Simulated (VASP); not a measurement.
# Ti3Ag4N4 (an interface model) in VASP: work function with LDA

Aim: the work function of Ti3Ag4N4 (an interface model) with LDA.

Everything below comes from runs of VASP 6.6.1. Logs are shortened: lines on timing, memory, paths and dates and some standing lists are left out, and cuts for length are marked.

## Step 1: Starting point

The cell holds a interface, 11 atoms: a = 2.953 Å, b = 2.953 Å, c = 27.971 Å, α = 90.00°, β = 90.00°, γ = 120.00°.

The cell was built by a generator and needn't be a form met in nature.

## Step 2: Work function, LDA

Contents of INCAR:

```
PREC = Accurate
ENCUT = 520
EDIFF = 1E-6
ISMEAR = 1
SIGMA = 0.1
LREAL = F
LASPH = T
NELM = 80
ALGO = Normal
ISIF = 2
LWAVE = F
LCHARG = T
LDIPOL = T
IDIPOL = 3
DIPOL = 0.5 0.5 0.461
GGA = CA
LVHAR = T
LVACPOTAV = T
KPAR = 4
```

Contents of KPOINTS:

```
Automatic mesh
0
Gamma
  13 13 1
```

Contents of POSCAR:

```
Ti3Ag4N4                                
1.0
    2.9525243200      0.0000000000      0.0000000000
   -1.4762622100      2.5569611500      0.0000000000
    0.0000000000      0.0000000000     27.9712515000
  N               Ti              Ag            
     4     3     4
Selective dynamics
Direct
     0.3333330000000032    0.6666669999999968    0.2145059500000031   F   F   F
     0.0000000000000000    0.0000000000000000    0.2954642124970119   T   T   T
     0.6666669999999968    0.3333330000000032    0.3783595628904646   T   T   T
     0.3333330000000032    0.6666669999999968    0.4589635156226006   T   T   T
     0.6666669999999968    0.3333330000000032    0.2424350230076071   T   T   T
     0.3333330000000032    0.6666669999999968    0.3354425251846837   T   T   T
     0.0000000000000000    0.0000000000000000    0.4268389163207157   T   T   T
     0.3333330000000032    0.6666669999999968    0.5352616340916848   T   T   T
     0.0000000000000000    0.0000000000000000    0.6139728044848954   T   T   T
     0.6666659999999993    0.3333340000000007    0.6940301810754053   T   T   T
     0.3333330000000032    0.6666669999999968    0.7728342508923604   T   T   T
```

Potentials or basis: VASP PAW LDA potentials, release 64 (N, Ti_sv, Ag).

Command:

```sh
$ cat potpaw_LDA.64/N/POTCAR potpaw_LDA.64/Ti_sv/POTCAR potpaw_LDA.64/Ag/POTCAR > POTCAR
$ mpirun -np 4 vasp_std > vasp.out
```

OUTCAR:

```text
PREC = Accurate
   ENCUT = 520
   EDIFF = 1E-6
   ISMEAR = 1
   LREAL = F
   LASPH = T
   NELM = 80
   ISIF = 2
   GGA = CA

 ion  position               nearest neighbor table
   1  0.333  0.667  0.215-   5 1.88   5 1.88   5 1.88
   2  0.000  0.000  0.295-   6 2.04   6 2.04   6 2.04   5 2.26   5 2.26   5 2.26
   3  0.667  0.333  0.378-   6 2.08   6 2.08   6 2.08   7 2.18   7 2.18   7 2.18
   4  0.333  0.667  0.459-   7 1.93   7 1.93   7 1.93   8 2.13
   5  0.667  0.333  0.242-   1 1.88   1 1.88   1 1.88   2 2.26   2 2.26   2 2.26
   6  0.333  0.667  0.335-   2 2.04   2 2.04   2 2.04   3 2.08   3 2.08   3 2.08
   7  0.000  0.000  0.427-   4 1.93   4 1.93   4 1.93   3 2.18   3 2.18   3 2.18
   8  0.333  0.667  0.535-   4 2.13   9 2.78   9 2.78   9 2.78
   9  0.000  0.000  0.614-   8 2.78   8 2.78   8 2.78  10 2.81  10 2.81  10 2.81
  10  0.667  0.333  0.694-  11 2.79  11 2.79  11 2.79   9 2.81   9 2.81   9 2.81
  11  0.333  0.667  0.773-  10 2.79  10 2.79  10 2.79

  LATTYP: Found a hexagonal cell.
 ALAT       =     2.9525243200
 C/A-ratio  =     9.4736735310

  Lattice vectors:

 A1 = (   2.9525243200,   0.0000000000,   0.0000000000)
 A2 = (  -1.4762622100,   2.5569611500,   0.0000000000)
 A3 = (   0.0000000000,   0.0000000000,  27.9712515000)

Analysis of symmetry for initial positions (statically):
=====================================================================
 Subroutine PRICEL returns:
 Original cell was already a primitive cell.

 Routine SETGRP: Setting up the symmetry group for a
 hexagonal supercell.

 Subroutine GETGRP returns: Found  6 space group operations
 (whereof  6 operations were pure point group operations)
 out of a pool of 24 trial point group operations.

The static configuration has the point symmetry C_3v.

Analysis of symmetry for dynamics (positions and initial velocities):
=====================================================================
 Subroutine PRICEL returns:
 Original cell was already a primitive cell.

 Routine SETGRP: Setting up the symmetry group for a
 hexagonal supercell.

 Subroutine GETGRP returns: Found  6 space group operations
 (whereof  6 operations were pure point group operations)
 out of a pool of 24 trial point group operations.

The dynamic configuration has the point symmetry C_3v.

Analysis of constrained symmetry for selective dynamics:
=====================================================================
 Subroutine PRICEL returns:
 Original cell was already a primitive cell.

 Routine SETGRP: Setting up the symmetry group for a
 hexagonal supercell.

 Subroutine GETGRP returns: Found  6 space group operations
 (whereof  6 operations were pure point group operations)
 out of a pool of 24 trial point group operations.

The constrained configuration has the point symmetry C_3v.

 Subroutine INISYM returns: Found  6 space group operations
 (whereof  6 operations are pure point group operations),
 and found     1 'primitive' translations

----------------------------------------------------------------------------------------

                                     Primitive cell

  volume of cell :     211.1687

  direct lattice vectors                    reciprocal lattice vectors
     2.952524320  0.000000000  0.000000000     0.338693230  0.195544628  0.000000000
    -1.476262210  2.556961150  0.000000000     0.000000000  0.391089243  0.000000000
     0.000000000  0.000000000 27.971251500     0.000000000  0.000000000  0.035750992

  length of vectors
     2.952524320  2.952524417 27.971251500     0.391089256  0.391089243  0.035750992

  position of ions in fractional coordinates (direct lattice)
     0.333333000  0.666667000  0.214505950
     0.000000000  0.000000000  0.295464212
     0.666667000  0.333333000  0.378359563
     0.333333000  0.666667000  0.458963516
     0.666667000  0.333333000  0.242435023
     0.333333000  0.666667000  0.335442525
     0.000000000  0.000000000  0.426838916
     0.333333000  0.666667000  0.535261634
     0.000000000  0.000000000  0.613972804
     0.666666000  0.333334000  0.694030181
     0.333333000  0.666667000  0.772834251

  ion indices of the primitive-cell ions
   primitive index   ion index
                 1           1
                 2           2
                 3           3
                 4           4
                 5           5
                 6           6
                 7           7
                 8           8
                 9           9
                10          10
                11          11

----------------------------------------------------------------------------------------

 KPOINTS: Automatic mesh

Automatic generation of k-mesh.
 Grid dimensions read from file:
 generate k-points for:   13   13    1

 Generating k-lattice:

  Cartesian coordinates                     Fractional coordinates (reciprocal lattice)
     0.026053325  0.015041894  0.000000000     0.076923077  0.000000000  0.000000000
     0.000000000  0.030083788  0.000000000     0.000000000  0.076923077  0.000000000
     0.000000000  0.000000000  0.035750992     0.000000000  0.000000000  1.000000000

  Length of vectors
     0.030083789  0.030083788  0.035750992

  Shift w.r.t. Gamma in fractional coordinates (k-lattice)
     0.000000000  0.000000000  0.000000000

 Subroutine IBZKPT returns following result:
 ===========================================

 Found     21 irreducible k-points:

 Following reciprocal coordinates:
            Coordinates               Weight
  0.000000  0.000000  0.000000      1.000000
  0.076923  0.000000  0.000000      6.000000
  0.153846  0.000000  0.000000      6.000000
  0.230769  0.000000  0.000000      6.000000
  0.307692  0.000000  0.000000      6.000000
  0.384615  0.000000  0.000000      6.000000
[... 13 lines left out ...]
  0.384615  0.230769  0.000000      6.000000
  0.307692  0.307692  0.000000      6.000000
   k-points           NKPTS =     21   k-points in BZ     NKDIM =     21   number of bands    NBANDS=     60
   number of dos      NEDOS =    301   number of ions     NIONS =     11
   total plane-waves  NPLWV = 120960
   dimension x,y,z NGX =    24 NGY =   24 NGZ =  210
   dimension x,y,z NGXF=    48 NGYF=   48 NGZF=  420
   ions per type =               4   3   4
   NGX,Y,Z   is equivalent  to a cutoff of  13.51, 13.51, 12.48 a.u.
   NGXF,Y,Z  is equivalent  to a cutoff of  27.03, 27.03, 24.96 a.u.
 SYSTEM =  unknown system
   PREC   = accura    normal or accurate (medium, high low for compatibility)
   ISTART =      0    job   : 0-new  1-cont  2-samecut
   ICHARG =      2    charge: 1-file 2-atom 10-const
   ISPIN  =      1    spin polarized calculation?
   LNONCOLLINEAR =      F non collinear calculations
   LSORBIT =      F    spin-orbit coupling
   LASPH  =      T    aspherical Exc in radial PAW
   ENCUT  =  520.0 eV  38.22 Ry    6.18 a.u.   5.49  5.49 52.01*2*pi/ulx,y,z
   NELM   =     80;   NELMIN=  2; NELMDL= -5     # of ELM steps
   EDIFF  = 0.1E-05   stopping-criterion for ELM
   LREAL  =      F    real-space projection
   EDIFFG = 0.1E-04   stopping-criterion for IOM
   NSW    =      0    number of steps for IOM
   IBRION =     -1    ionic relax: 0-MD 1-quasi-New 2-CG
   NFREE  =      0    steps in history (QN), initial steepest desc. (CG)
   ISIF   =      2    stress and relaxation
   ISYM   =      2    0-nonsym 1-usesym 2-fastsym
   POTIM  = 0.5000    time-step for ionic-motion
   TEBEG  =    0.0;   TEEND  =   0.0 temperature during run
   PSTRESS=    0.0 pullay stress
   NELECT =     100.0000    total number of electrons
   NUPDOWN=      -1.0000    fix difference up-down
   EMIN   =  10.00;   EMAX   =-10.00  energy-range for DOS
   EFERMI =   0.00;   METHOD = LEGACY
   ISMEAR =     1;   SIGMA  =   0.10  broadening in eV -4-tet -1-fermi 0-gaus
   EFERMI_NEDOS =   21; number of points for ismear=-14 and -15
   IALGO  =     38    algorithm
   IMIX   =      4    mixing-type and parameters
     AMIX     =   0.40;   BMIX     =  1.00
     AMIX_MAG =   1.60;   BMIX_MAG =  1.00
  volume/ion in A,a.u.               =      19.20       129.55
  Fermi-wavevector in a.u.,A,eV,Ry     =   1.276042  2.411370 22.154140  1.628283
  Thomas-Fermi vector in A             =   2.408720
   LORBIT       =      0    0 simple, 1 ext, 2 COOP (PROOUT), +10 PAW based schemes
   GGA     = CA    functional components
   LHFCALC =     F    Hartree Fock is set to
   AEXX    =    0.0000 exact exchange contribution
   IVDW    =     0    specifies the selected vdW correction
   LEPSILON=     F    determine dielectric tensor
   LRPA    =     F    only Hartree local field effects (RPA)
 non-spin polarized calculation
 Methfessel and Paxton  Order N= 1 SIGMA  =   0.10
  energy-cutoff  :      520.00
  volume of cell :      211.17
 maximum number of plane-waves:      5781
 NGX is ok and might be reduce to    24
   NGX = 11   NGY = 11   NGZ =105

 dipolmoment           0.000000      0.000000      0.580419 electrons x Angstroem

 number of electron     100.0000013 magnetization

 dipolmoment           0.000000      0.000000     -0.106920 electrons x Angstroem

 Free energy of the ion-electron system (eV)
  ---------------------------------------------------
  ext. energy  EPLUGINS =         0.00000000
  ---------------------------------------------------
  free energy    TOTEN  =       -86.78747655 eV

  energy without entropy =      -86.78588792  energy(sigma->0) =      -86.78694701

 E-fermi :   3.3441     XC(G=0):  -8.6622

 val. band max:        3.3360428155   @ k =   0.4615   0.0769   0.0000
 cond. band min:       3.3831590185   @ k =   0.3846   0.0769   0.0000
 fundamental gap:      0.0471162029
 Fermi energy:         3.3441335148

 k-point     1 :       0.0000    0.0000    0.0000
  band No.  band energies     occupation
      1     -53.8722      2.00000
      2     -53.4480      2.00000
      3     -52.6719      2.00000
      4     -30.6355      2.00000
      5     -30.2838      2.00000
      6     -30.2838      2.00000
[... 1312 lines left out ...]
     59       6.8054      0.00000
     60       6.8759      0.00000

------------------------ aborting loop because EDIFF is reached ----------------------------------------

  FORCE on cell =-STRESS in cart. coord.  units (eV):
  Direction    XX          YY          ZZ          XY          YZ          ZX
  --------------------------------------------------------------------------------------
  -------------------------------------------------------------------------------------
  Total       -0.6757246     -0.6757246     -0.0709282      0.0000000      0.0000000      0.0000000
  in kB       -5.1268520     -5.1268524     -0.5381456      0.0000001      0.0000000      0.0000000
  external PRESSURE =      -3.5972834 kB  Pullay stress =       0.0000000 kB

 VOLUME and BASIS-vectors are now :
 -----------------------------------------------------------------------------
  energy-cutoff  :      520.00
  volume of cell :      211.17
      direct lattice vectors                 reciprocal lattice vectors
     2.952524320  0.000000000  0.000000000     0.338693230  0.195544628  0.000000000
    -1.476262210  2.556961150  0.000000000     0.000000000  0.391089243  0.000000000
     0.000000000  0.000000000 27.971251500     0.000000000  0.000000000  0.035750992

 POSITION                                       TOTAL-FORCE (eV/Angst)
 -----------------------------------------------------------------------------------
     -0.00000      1.70464      6.00000         0.000000     -0.000000     -0.027154
      0.00000      0.00000      8.26450        -0.000000      0.000000      0.002687
      1.47626      0.85232     10.58319        -0.000000      0.000000      0.003587
     -0.00000      1.70464     12.83778         0.000000      0.000000     -0.004840
      1.47626      0.85232      6.78121         0.000000      0.000000      0.010389
     -0.00000      1.70464      9.38275        -0.000000     -0.000000      0.004297
      0.00000      0.00000     11.93922        -0.000000      0.000000      0.015601
     -0.00000      1.70464     14.97194         0.000000      0.000000      0.007528
      0.00000      0.00000     17.17359        -0.000000      0.000000     -0.006886
      1.47626      0.85232     19.41289         0.000000     -0.000000      0.004041
     -0.00000      1.70464     21.61714         0.000000      0.000000     -0.009250
 -----------------------------------------------------------------------------------
    total drift:                                0.002543     -0.001467     -0.000566

  FREE ENERGIE OF THE ION-ELECTRON SYSTEM (eV)
  ---------------------------------------------------
  free  energy   TOTEN  =       -86.7874765537 eV

  energy  without entropy=      -86.7858879220  energy(sigma->0) =      -86.78694701

 vacuum level on the upper side and lower side of the slab         7.953        10.521
```

It took 8.4 min on 4 MPI ranks of Intel Xeon Platinum 8175M at 2.50GHz (Skylake/Cascade Lake), shared host; peak memory 0.43 GiB.

What came out:

* Free energy: -86.7875 eV
* Largest force: 0.027 eV/Å
* Band gap on the k mesh: none (metal or under the smearing width)
* Work function of the upper face: 4.61 eV
* Work function of the lower face: 7.18 eV

Forces on the atoms (eV/Å):
```
N    0.000  0.000 -0.027
N    0.000  0.000  0.003
N    0.000  0.000  0.004
N    0.000  0.000 -0.005
Ti   0.000  0.000  0.010
Ti   0.000  0.000  0.004
Ti   0.000  0.000  0.016
Ag   0.000  0.000  0.008
Ag   0.000  0.000 -0.007
Ag   0.000  0.000  0.004
Ag   0.000  0.000 -0.009
```
